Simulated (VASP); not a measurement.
Method: r2SCAN meta-GGA, VASP's PBE PAW potentials (set 64) (plane waves; VASP).

VASP ran on this input.

**KPOINTS_OPT**
```
k-points along high-symmetry lines
6
Line-mode
Reciprocal
  0.000000   0.000000   0.000000 ! GAMMA
  0.500000   0.000000   0.000000 ! M

  0.500000   0.000000   0.000000 ! M
  0.333333   0.333333   0.000000 ! K

  0.333333   0.333333   0.000000 ! K
  0.000000   0.000000   0.000000 ! GAMMA

  0.000000   0.000000   0.000000 ! GAMMA
  0.000000   0.000000   0.500000 ! A

  0.000000   0.000000   0.500000 ! A
  0.500000   0.000000   0.500000 ! L

  0.500000   0.000000   0.500000 ! L
  0.333333   0.333333   0.500000 ! H

  0.333333   0.333333   0.500000 ! H
  0.000000   0.000000   0.500000 ! A

  0.500000   0.000000   0.500000 ! L
  0.500000   0.000000   0.000000 ! M

  0.333333   0.333333   0.500000 ! H
  0.333333   0.333333   0.000000 ! K
```

INCAR:
```
ISIF=2   ! forces and stress, cell fixed
LMIXTAU=.TRUE.
LASPH=.TRUE.   ! aspherical one-centre terms
EDIFF=1E-7
LMAXMIX=6   ! l cut-off of mixed one-centre charges
ALGO=Normal
METAGGA=R2SCAN
ENCUT=520
LORBIT=11   ! lm-projected
NEDOS=601   ! DOS grid
SYSTEM=Gd2O3
LCHARG=.FALSE.
LWAVE=.FALSE.
LREAL=.FALSE.
ISMEAR=-5   ! tetrahedra, Bloechl
PREC=Accurate
NELM=100
```

**POSCAR**
```
Gd2O3
3.7109480
  1.0000001077   0.0000000000   0.0000000000
 -0.5000000538   0.8660255770   0.0000000000
  0.0000000000   0.0000000000   1.5804445313
Gd O
2 3
Direct
  0.6666670000   0.3333330000   0.7511199641
  0.3333330000   0.6666670000   0.2488800359
  0.0000000000   0.0000000000   0.0000000000
  0.6666670000   0.3333330000   0.3540938775
  0.3333330000   0.6666670000   0.6459061225
```

KPOINTS:
```
Regular mesh
0
Gamma
 8 8 4
0 0 0
```

POTCAR, in this order: Gd_3 O (PBE.64 set). Program: vasp_std.

Output

OUTCAR:
```
 ion  position               nearest neighbor table
   1  0.667  0.333  0.751-   5 2.23   5 2.23   5 2.23   4 2.33   3 2.59   3 2.59   3 2.59   2 3.62
                             2 3.62   2 3.62   2 3.64   2 3.64   2 3.64
   2  0.333  0.667  0.249-   4 2.23   4 2.23   4 2.23   5 2.33   3 2.59   3 2.59   3 2.59   1 3.62
                             1 3.62   1 3.62   1 3.64   1 3.64   1 3.64
   3  0.000  0.000  0.000-   1 2.59   2 2.59   1 2.59   2 2.59   1 2.59   2 2.59
   4  0.667  0.333  0.354-   2 2.23   2 2.23   2 2.23   1 2.33
   5  0.333  0.667  0.646-   1 2.23   1 2.23   1 2.23   2 2.33
  LATTYP: Found a hexagonal cell.
 ALAT       =     3.7109483996
 C/A-ratio  =     1.5804443611
 Subroutine PRICEL returns:
 Original cell was already a primitive cell.
 Subroutine GETGRP returns: Found 12 space group operations
The static configuration has the point symmetry D_3d.
The dynamic configuration has the point symmetry D_3d.
 Subroutine INISYM returns: Found 12 space group operations
 Subroutine IBZKPT returns following result:
 Found     35 irreducible k-points:

 Following reciprocal coordinates:
            Coordinates               Weight
  0.000000  0.000000  0.000000      1.000000
  0.125000  0.000000  0.000000      6.000000
  0.250000  0.000000  0.000000      6.000000
  0.375000  0.000000  0.000000      6.000000
  0.500000  0.000000  0.000000      3.000000
  0.125000  0.125000  0.000000      6.000000
  0.250000  0.125000  0.000000     12.000000
  0.375000  0.125000  0.000000     12.000000
  0.250000  0.250000  0.000000      6.000000
  0.375000  0.250000  0.000000      6.000000
  0.000000  0.000000  0.250000      2.000000
  0.125000  0.000000  0.250000      6.000000
  0.000000  0.125000  0.250000      6.000000
  0.250000  0.000000  0.250000      6.000000
  0.000000  0.250000  0.250000      6.000000
  0.375000  0.000000  0.250000      6.000000
  0.000000  0.375000  0.250000      6.000000
  0.500000  0.000000  0.250000      6.000000
  0.125000  0.125000  0.250000     12.000000
  0.250000  0.125000  0.250000     12.000000
 -0.125000  0.375000  0.250000     12.000000
  0.375000  0.125000  0.250000     12.000000
 -0.125000  0.500000  0.250000     12.000000
  0.250000  0.250000  0.250000     12.000000
  0.375000  0.250000  0.250000     12.000000
  0.000000  0.000000  0.500000      1.000000
  0.125000  0.000000  0.500000      6.000000
  0.250000  0.000000  0.500000      6.000000
  0.375000  0.000000  0.500000      6.000000
  0.500000  0.000000  0.500000      3.000000
  0.125000  0.125000  0.500000      6.000000
  0.250000  0.125000  0.500000     12.000000
  0.375000  0.125000  0.500000     12.000000
  0.250000  0.250000  0.500000      6.000000
  0.375000  0.250000  0.500000      6.000000
   k-points           NKPTS =     35   k-points in BZ     NKDIM =     35   number of bands    NBANDS=     22
   number of dos      NEDOS =    601   number of ions     NIONS =      5
   total plane-waves  NPLWV =  37632
   dimension x,y,z NGX =    28 NGY =   28 NGZ =   48
   dimension x,y,z NGXF=    56 NGYF=   56 NGZF=   96
   ions per type =               2   3
   PREC   = accura    normal or accurate (medium, high low for compatibility)
   ISTART =      0    job   : 0-new  1-cont  2-samecut
   ICHARG =      2    charge: 1-file 2-atom 10-const
   ISPIN  =      1    spin polarized calculation?
   LNONCOLLINEAR =      F non collinear calculations
   LSORBIT =      F    spin-orbit coupling
   INIWAV =      1    electr: 0-lowe 1-rand  2-diag
   ENCUT  =  520.0 eV  38.22 Ry    6.18 a.u.   6.90  6.90 10.90*2*pi/ulx,y,z
   NELM   =    100;   NELMIN=  2; NELMDL= -5     # of ELM steps
   EDIFF  = 0.1E-06   stopping-criterion for ELM
   LREAL  =      F    real-space projection
   NLSPLINE    = F    spline interpolate recip. space projectors
...
```

OSZICAR:
```
       N       E                     dE             d eps       ncg     rms          rms(c)
DAV:   1     0.169421642864E+03    0.16942E+03   -0.18867E+04  1540   0.163E+03
DAV:   2    -0.980333042571E+02   -0.26745E+03   -0.26289E+03  2090   0.403E+02
DAV:   3    -0.112927730559E+03   -0.14894E+02   -0.14860E+02  1870   0.862E+01
DAV:   4    -0.113152535494E+03   -0.22480E+00   -0.22432E+00  2050   0.108E+01
DAV:   5    -0.113157092653E+03   -0.45572E-02   -0.45513E-02  1926   0.127E+00    0.450E+01
DAV:   6    -0.101531996323E+03    0.11625E+02   -0.27697E+01  1804   0.360E+01    0.359E+01
DAV:   7    -0.975804006008E+02    0.39516E+01   -0.35314E+00  1906   0.147E+01    0.141E+01
DAV:   8    -0.101203638018E+03   -0.36232E+01   -0.20425E+00  1762   0.119E+01    0.354E+00
DAV:   9    -0.976762177927E+02    0.35274E+01   -0.10732E+00  1654   0.829E+00    0.895E-01
DAV:  10    -0.983004350830E+02   -0.62422E+00   -0.41251E-01  1624   0.605E+00    0.574E-01
DAV:  11    -0.983123920012E+02   -0.11957E-01   -0.12588E-02  1966   0.110E+00    0.173E-01
DAV:  12    -0.983097815647E+02    0.26104E-02   -0.32343E-03  1816   0.535E-01    0.861E-02
DAV:  13    -0.983143482490E+02   -0.45667E-02   -0.63738E-03  1744   0.799E-01    0.832E-02
DAV:  14    -0.983159627789E+02   -0.16145E-02   -0.10270E-03  1810   0.364E-01    0.109E-01
DAV:  15    -0.983166608323E+02   -0.69805E-03   -0.30624E-04  1906   0.136E-01    0.287E-02
DAV:  16    -0.983169717284E+02   -0.31090E-03   -0.12065E-04  1834   0.121E-01    0.991E-03
DAV:  17    -0.983168881677E+02    0.83561E-04   -0.41442E-05  1846   0.700E-02    0.183E-02
DAV:  18    -0.983170142196E+02   -0.12605E-03   -0.30989E-05  1828   0.596E-02    0.487E-03
DAV:  19    -0.983170070159E+02    0.72037E-05   -0.14727E-06  1972   0.143E-02    0.242E-03
DAV:  20    -0.983170106599E+02   -0.36440E-05   -0.27733E-07  1590   0.620E-03    0.107E-03
DAV:  21    -0.983170099701E+02    0.68984E-06   -0.42444E-07  1772   0.542E-03    0.108E-03
DAV:  22    -0.983170115779E+02   -0.16079E-05   -0.70827E-08  1244   0.247E-03    0.328E-04
DAV:  23    -0.983170114063E+02    0.17165E-06   -0.14471E-08  1214   0.103E-03    0.794E-05
DAV:  24    -0.983170114246E+02   -0.18360E-07   -0.33473E-09  1178   0.475E-04
   1 F= -.98317011E+02 E0= -.98317011E+02  d E =0.000000E+00
       N       E                     dE             ncg
       N       E                     dE             ncg
```

### OUTCAR
```
------------------------ aborting loop because EDIFF is reached ----------------------------------------
  FORCE on cell =-STRESS in cart. coord.  units (eV):
  Direction    XX          YY          ZZ          XY          YZ          ZX
  --------------------------------------------------------------------------------------
  Total       -0.0315617     -0.0315617      0.0806607      0.0000000     -0.0000000     -0.0000000
  in kB       -0.7229459     -0.7229460      1.8475992      0.0000000     -0.0000000     -0.0000000
  external PRESSURE =       0.1339024 kB  Pullay stress =       0.0000000 kB
  volume of cell :       69.95
      direct lattice vectors                 reciprocal lattice vectors
     3.710948400  0.000000000  0.000000000     0.269472893  0.155580233  0.000000000
    -1.855474200  3.213775883  0.000000000     0.000000000  0.311160466  0.000000000
     0.000000000  0.000000000  5.864947473     0.000000000  0.000000000  0.170504511
 POSITION                                       TOTAL-FORCE (eV/Angst)
 -----------------------------------------------------------------------------------
      1.85548      1.07126      4.40528         0.000000     -0.000000      0.002961
     -0.00000      2.14252      1.45967         0.000000      0.000000     -0.002961
      0.00000      0.00000      0.00000         0.000000      0.000000      0.000000
      1.85548      1.07126      2.07674        -0.000000      0.000000      0.002127
     -0.00000      2.14252      3.78821         0.000000     -0.000000     -0.002127
 -----------------------------------------------------------------------------------
    total drift:                                0.000000     -0.000000      0.000000
  FREE ENERGIE OF THE ION-ELECTRON SYSTEM (eV)
  ---------------------------------------------------
  free  energy   TOTEN  =       -98.3170114246 eV

  energy  without entropy=      -98.3170114246  energy(sigma->0) =      -98.31701142

 total charge

# of ion       s       p       d       tot
------------------------------------------
    1        0.265   6.569   1.288   8.121
    2        0.265   6.569   1.288   8.121
    3        1.552   3.443   0.000   4.995
    4        1.568   3.549   0.000   5.117
    5        1.568   3.549   0.000   5.117
--------------------------------------------------
tot          5.218  23.678   2.576  31.471
```
(Selected blocks of OUTCAR.)

### OUTCAR
```
 val. band max:        2.1673480294   @ k =   0.0000   0.0000   0.0000

 cond. band min:       6.8319558689   @ k =   0.3750   0.2500   0.0000


 Fermi energy:         2.1768348898

 k-point     1 :       0.0000    0.0000    0.0000
  band No.  band energies     occupation
      1     -18.8546      2.00000
      2     -17.3929      2.00000
      3     -17.3929      2.00000
      4     -17.2976      2.00000
      5     -17.2684      2.00000
      6     -17.2684      2.00000
      7     -15.1032      2.00000
      8     -14.8285      2.00000
      9     -13.2368      2.00000
     10      -0.6101      2.00000
     11      -0.6101      2.00000
     12      -0.5995      2.00000
     13      -0.5778      2.00000
     14      -0.5778      2.00000
     15       0.0110      2.00000
     16       1.7074      2.00000
     17       1.7074      2.00000
     18       2.1673      2.00000
     19       7.3182      0.00000
     20       7.7757      0.00000
     21       7.7758      0.00000
     22       8.0114      0.00000

 k-point     2 :       0.1250    0.0000    0.0000
  band No.  band energies     occupation
      1     -18.8125      2.00000
      2     -17.6934      2.00000
      3     -17.5614      2.00000
      4     -17.4267      2.00000
      5     -17.3123      2.00000
      6     -17.2817      2.00000
      7     -14.7152      2.00000
      8     -14.5555      2.00000
      9     -13.3486      2.00000
     10      -0.9344      2.00000
     11      -0.6371      2.00000
     12      -0.5026      2.00000
     13      -0.4170      2.00000
     14      -0.3265      2.00000
     15       0.5322      2.00000
     16       1.3450      2.00000
     17       1.6376      2.00000
     18       2.0384      2.00000
     19       7.4662      0.00000
     20       7.9486      0.00000
     21       8.0003      0.00000
     22       8.1415      0.00000

 k-point     3 :       0.2500    0.0000    0.0000
  band No.  band energies     occupation
      1     -18.7732      2.00000
...
```

The 4f electrons are frozen in the core of the lanthanide potential, so 4f levels, which can set the real gap, and their magnetism are missing.

The structure comes from a computed database's Gd2O3 entry (P-3m1); how it stands against other phases isn't given here. It was relaxed first.
